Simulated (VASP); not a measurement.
Zn$_{3}$CdSe$_{4}$ (space group Amm2): the formation energy from VASP (plane waves, PAW) at several levels of theory. The references are the elements' solids at the same level; no temperature or zero-point terms are added.    The compound is a tetrahedrally bonded, zincblende-type ordering, but the selenium reference consists of weakly bound chains. Without a dispersion term, the distances and binding between these chains are unreliable, which carries over to the formation energy.

| level | formation energy (eV/atom) |
|---|---|
| PBEsol | -0.624 |
| r2SCAN | -0.806 |

The cell of the PBEsol run:

```
CELL_PARAMETERS angstrom
      4.05885     0.00000     0.00000
      0.00000     4.06747     5.75041
      0.00000    -4.06747     5.75041
ATOMIC_POSITIONS crystal
  Zn 0.00000 0.99938 0.99938
  Zn 0.50000 0.99801 0.50180
  Zn 0.50000 0.50180 0.99801
  Cd 0.00000 0.50171 0.50171
  Se 0.50000 0.36276 0.36276
  Se 0.00000 0.36925 0.89229
  Se 0.00000 0.89229 0.36925
  Se 0.50000 0.87479 0.87479
```

Only levels that ran to the end are used. Left out are those held back, those with too coarse a band path, GW runs whose mesh misses a band edge, hybrids' fits of cells that aren't cubic and levels without matching references; a question may draw on a part of the rest.
